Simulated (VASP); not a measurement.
# Ca3PbO (Pm-3m) in VASP: further runs, part 2 of 2

VASP 6.6.1.

## Step 4: Single point, r2SCAN

This run uses another cell than the first one, of 22.63 Å³/atom, 1.015 times its volume.

Contents of POSCAR:

```
Ca3PbO
1.0
    4.8368689718      0.0000000000      0.0000000000
    0.0000000000      4.8368689718      0.0000000000
    0.0000000000      0.0000000000      4.8368689718
Pb O Ca
1 1 3
Direct
    0.0000000000      0.0000000000      0.0000000000
    0.5000000000      0.5000000000      0.5000000000
    0.5000000000      0.5000000000      0.0000000000
    0.0000000000      0.5000000000      0.5000000000
    0.5000000000      0.0000000000      0.5000000000
```

Contents of INCAR.step1:

```
SYSTEM = Ca3PbO
PREC     = Accurate       ! precision mode
ENCUT    = 520            ! plane-wave cutoff, eV
ISMEAR   = 0              ! smearing method
SIGMA    = 0.05           ! smearing width, eV
LREAL    = .False.        ! projectors in reciprocal space
LASPH    = .True.         ! aspherical terms in the spheres
NELM     = 100            ! most SCF steps
NBANDS   = 33             ! bands
GGA      = PE             ! functional
ALGO     = Normal         ! electronic algorithm
EDIFF    = 1E-4           ! SCF threshold, eV
LWAVE    = .True.         ! write WAVECAR
LCHARG   = .False.        ! write CHGCAR
```

Contents of INCAR.step2:

```
SYSTEM = Ca3PbO
PREC     = Accurate       ! precision mode
ENCUT    = 520            ! plane-wave cutoff, eV
EDIFF    = 1E-6           ! SCF threshold, eV
ISMEAR   = 0              ! smearing method
SIGMA    = 0.05           ! smearing width, eV
LREAL    = .False.        ! projectors in reciprocal space
LASPH    = .True.         ! aspherical terms in the spheres
NELM     = 100            ! most SCF steps
ALGO     = Normal         ! electronic algorithm
ISIF     = 2              ! what is computed and relaxed
LWAVE    = .False.        ! write WAVECAR
LCHARG   = .False.        ! write CHGCAR
METAGGA  = R2SCAN         ! meta-GGA
LMIXTAU  = .True.       
NBANDS   = 33             ! bands
ISTART   = 1
```

Contents of KPOINTS:

```
regular mesh
0
Gamma
  4 4 4
  0 0 0
```

Potentials or basis: VASP PAW PBE potentials, release 64 (Pb_d, O, Ca_sv).

Launch:

```bash
> cat potpaw_PBE.64/Pb_d/POTCAR potpaw_PBE.64/O/POTCAR potpaw_PBE.64/Ca_sv/POTCAR > POTCAR
> cp INCAR.step1 INCAR
> mpirun -np 1 vasp_std > vasp.out
> cp INCAR.step2 INCAR
> mpirun -np 1 vasp_std > vasp.out
```

OUTCAR:

```text
SYSTEM = Ca3PbO
   PREC = Accurate
   ENCUT = 520
   EDIFF = 1E-6
   ISMEAR = 0
   LREAL = .False.
   LASPH = .True.
   NELM = 100
   ISIF = 2
   METAGGA = R2SCAN
   ISTART = 1

 ion  position               nearest neighbor table
   1  0.000  0.000  0.000-   3 3.42   4 3.42   5 3.42   4 3.42   5 3.42   3 3.42   4 3.42   4 3.42
                             3 3.42   5 3.42   5 3.42   3 3.42
   2  0.500  0.500  0.500-   3 2.42   4 2.42   5 2.42   3 2.42   5 2.42   4 2.42
   3  0.500  0.500  0.000-   2 2.42   2 2.42   1 3.42   1 3.42   1 3.42   1 3.42
   4  0.000  0.500  0.500-   2 2.42   2 2.42   1 3.42   1 3.42   1 3.42   1 3.42
   5  0.500  0.000  0.500-   2 2.42   2 2.42   1 3.42   1 3.42   1 3.42   1 3.42

  LATTYP: Found a simple cubic cell.
 ALAT       =     4.8368689718

  Lattice vectors:

 A1 = (   4.8368689718,   0.0000000000,   0.0000000000)
 A2 = (   0.0000000000,   4.8368689718,   0.0000000000)
 A3 = (   0.0000000000,   0.0000000000,   4.8368689718)

Analysis of symmetry for initial positions (statically):
=====================================================================
 Subroutine PRICEL returns:
 Original cell was already a primitive cell.

 Routine SETGRP: Setting up the symmetry group for a
 simple cubic supercell.

 Subroutine GETGRP returns: Found 48 space group operations
 (whereof 48 operations were pure point group operations)
 out of a pool of 48 trial point group operations.

The static configuration has the point symmetry O_h .

Analysis of symmetry for dynamics (positions and initial velocities):
=====================================================================
 Subroutine PRICEL returns:
 Original cell was already a primitive cell.

 Routine SETGRP: Setting up the symmetry group for a
 simple cubic supercell.

 Subroutine GETGRP returns: Found 48 space group operations
 (whereof 48 operations were pure point group operations)
 out of a pool of 48 trial point group operations.

The dynamic configuration has the point symmetry O_h .

 Subroutine INISYM returns: Found 48 space group operations
 (whereof 48 operations are pure point group operations),
 and found     1 'primitive' translations

----------------------------------------------------------------------------------------

                                     Primitive cell

  volume of cell :     113.1600

  direct lattice vectors                    reciprocal lattice vectors
     4.836868972  0.000000000  0.000000000     0.206745315  0.000000000  0.000000000
     0.000000000  4.836868972  0.000000000     0.000000000  0.206745315  0.000000000
     0.000000000  0.000000000  4.836868972     0.000000000  0.000000000  0.206745315

  length of vectors
     4.836868972  4.836868972  4.836868972     0.206745315  0.206745315  0.206745315

  position of ions in fractional coordinates (direct lattice)
     0.000000000  0.000000000  0.000000000
     0.500000000  0.500000000  0.500000000
     0.500000000  0.500000000  0.000000000
     0.000000000  0.500000000  0.500000000
     0.500000000  0.000000000  0.500000000

  ion indices of the primitive-cell ions
   primitive index   ion index
[... 29 lines left out ...]

 Found     10 irreducible k-points:

 Following reciprocal coordinates:
            Coordinates               Weight
  0.000000  0.000000  0.000000      1.000000
  0.250000  0.000000  0.000000      6.000000
  0.500000  0.000000  0.000000      3.000000
  0.250000  0.250000  0.000000     12.000000
  0.500000  0.250000  0.000000     12.000000
  0.500000  0.500000  0.000000      3.000000
  0.250000  0.250000  0.250000      8.000000
  0.500000  0.250000  0.250000     12.000000
  0.500000  0.500000  0.250000      6.000000
  0.500000  0.500000  0.500000      1.000000
   k-points           NKPTS =     10   k-points in BZ     NKDIM =     10   number of bands    NBANDS=     33
   number of dos      NEDOS =    301   number of ions     NIONS =      5
   total plane-waves  NPLWV =  46656
   dimension x,y,z NGX =    36 NGY =   36 NGZ =   36
   dimension x,y,z NGXF=    72 NGYF=   72 NGZF=   72
   ions per type =               1   1   3
   NGX,Y,Z   is equivalent  to a cutoff of  12.37, 12.37, 12.37 a.u.
   NGXF,Y,Z  is equivalent  to a cutoff of  24.75, 24.75, 24.75 a.u.
 SYSTEM =  Ca3PbO
   PREC   = accura    normal or accurate (medium, high low for compatibility)
   ISTART =      1    job   : 0-new  1-cont  2-samecut
   ICHARG =      0    charge: 1-file 2-atom 10-const
   ISPIN  =      1    spin polarized calculation?
   LNONCOLLINEAR =      F non collinear calculations
   LSORBIT =      F    spin-orbit coupling
   LASPH  =      T    aspherical Exc in radial PAW
   ENCUT  =  520.0 eV  38.22 Ry    6.18 a.u.   8.99  8.99  8.99*2*pi/ulx,y,z
   NELM   =    100;   NELMIN=  2; NELMDL=  0     # of ELM steps
   EDIFF  = 0.1E-05   stopping-criterion for ELM
   LREAL  =      F    real-space projection
   EDIFFG = 0.1E-04   stopping-criterion for IOM
   NSW    =      0    number of steps for IOM
   IBRION =     -1    ionic relax: 0-MD 1-quasi-New 2-CG
   NFREE  =      0    steps in history (QN), initial steepest desc. (CG)
   ISIF   =      2    stress and relaxation
   ISYM   =      2    0-nonsym 1-usesym 2-fastsym
   POTIM  = 0.5000    time-step for ionic-motion
   TEBEG  =    0.0;   TEEND  =   0.0 temperature during run
   PSTRESS=    0.0 pullay stress
   NELECT =      50.0000    total number of electrons
   NUPDOWN=      -1.0000    fix difference up-down
   EMIN   =  10.00;   EMAX   =-10.00  energy-range for DOS
   EFERMI =   0.00;   METHOD = LEGACY
   ISMEAR =     0;   SIGMA  =   0.05  broadening in eV -4-tet -1-fermi 0-gaus
   EFERMI_NEDOS =   21; number of points for ismear=-14 and -15
   IALGO  =     38    algorithm
   IMIX   =      4    mixing-type and parameters
     AMIX     =   0.40;   BMIX     =  1.00
     AMIX_MAG =   1.60;   BMIX_MAG =  1.00
  volume/ion in A,a.u.               =      22.63       152.73
  Fermi-wavevector in a.u.,A,eV,Ry     =   1.246906  2.356311 21.154005  1.554775
  Thomas-Fermi vector in A             =   2.381063
   LORBIT       =      0    0 simple, 1 ext, 2 COOP (PROOUT), +10 PAW based schemes
   METAGGA = R2SCAN    functional components
   LHFCALC =     F    Hartree Fock is set to
   AEXX    =    0.0000 exact exchange contribution
   IVDW    =     0    specifies the selected vdW correction
   LEPSILON=     F    determine dielectric tensor
   LRPA    =     F    only Hartree local field effects (RPA)
 non-spin polarized calculation
 Gauss-broadening in eV      SIGMA  =   0.05
  energy-cutoff  :      520.00
  volume of cell :      113.16
 maximum number of plane-waves:      3112
 NGX is ok and might be reduce to    36
   NGX = 17   NGY = 17   NGZ = 17

 number of electron      49.9999999 magnetization

 Free energy of the ion-electron system (eV)
  ---------------------------------------------------
  ext. energy  EPLUGINS =         0.00000000
  ---------------------------------------------------
  free energy    TOTEN  =       -92.11619493 eV

  energy without entropy =      -92.11615424  energy(sigma->0) =      -92.11617459

 E-fermi :   5.4352     XC(G=0): -10.3165

 val. band max:        5.3333200802   @ k =   0.0000   0.0000   0.0000
 cond. band min:       5.5325566245   @ k =   0.0000   0.0000   0.0000
 fundamental gap:      0.1992365442
 Fermi energy:         5.4352399892

 k-point     1 :       0.0000    0.0000    0.0000
  band No.  band energies     occupation
      1     -37.9771      2.00000
      2     -37.8957      2.00000
      3     -37.8957      2.00000
      4     -18.3040      2.00000
      5     -18.3040      2.00000
      6     -18.3040      2.00000
[... 349 lines left out ...]
     32       8.9089      0.00000
     33       9.6393      0.00000

------------------------ aborting loop because EDIFF is reached ----------------------------------------

  FORCE on cell =-STRESS in cart. coord.  units (eV):
  Direction    XX          YY          ZZ          XY          YZ          ZX
  --------------------------------------------------------------------------------------
  -------------------------------------------------------------------------------------
  Total        0.2362249      0.2362249      0.2362249      0.0000000      0.0000000      0.0000000
  in kB        3.3445925      3.3445925      3.3445925      0.0000000      0.0000000      0.0000000
  external PRESSURE =       3.3445925 kB  Pullay stress =       0.0000000 kB

 VOLUME and BASIS-vectors are now :
 -----------------------------------------------------------------------------
  energy-cutoff  :      520.00
  volume of cell :      113.16
      direct lattice vectors                 reciprocal lattice vectors
     4.836868972  0.000000000  0.000000000     0.206745315  0.000000000  0.000000000
     0.000000000  4.836868972  0.000000000     0.000000000  0.206745315  0.000000000
     0.000000000  0.000000000  4.836868972     0.000000000  0.000000000  0.206745315

 POSITION                                       TOTAL-FORCE (eV/Angst)
 -----------------------------------------------------------------------------------
      0.00000      0.00000      0.00000         0.000000      0.000000      0.000000
      2.41843      2.41843      2.41843         0.000000      0.000000      0.000000
      2.41843      2.41843      0.00000         0.000000      0.000000      0.000000
      0.00000      2.41843      2.41843         0.000000      0.000000      0.000000
      2.41843      0.00000      2.41843         0.000000      0.000000      0.000000
 -----------------------------------------------------------------------------------
    total drift:                                0.000000      0.000000      0.000000

  FREE ENERGIE OF THE ION-ELECTRON SYSTEM (eV)
  ---------------------------------------------------
  free  energy   TOTEN  =       -92.1161949347 eV

  energy  without entropy=      -92.1161542397  energy(sigma->0) =      -92.11617459
```

Run time: 3.7 min. Hardware: 1 thread of Intel Xeon 6975P-C, shared host; peak memory 0.24 GiB.

What came out:

```
Free energy            : -92.1162 eV
Pressure               : 0.3 GPa
Band gap on the k mesh : 0.20 eV, direct
```

Caveat: the PAW data sets were made with another functional, which shifts forces and pressure a little; spin-orbit coupling is left out, which moves the levels of the heavy elements.
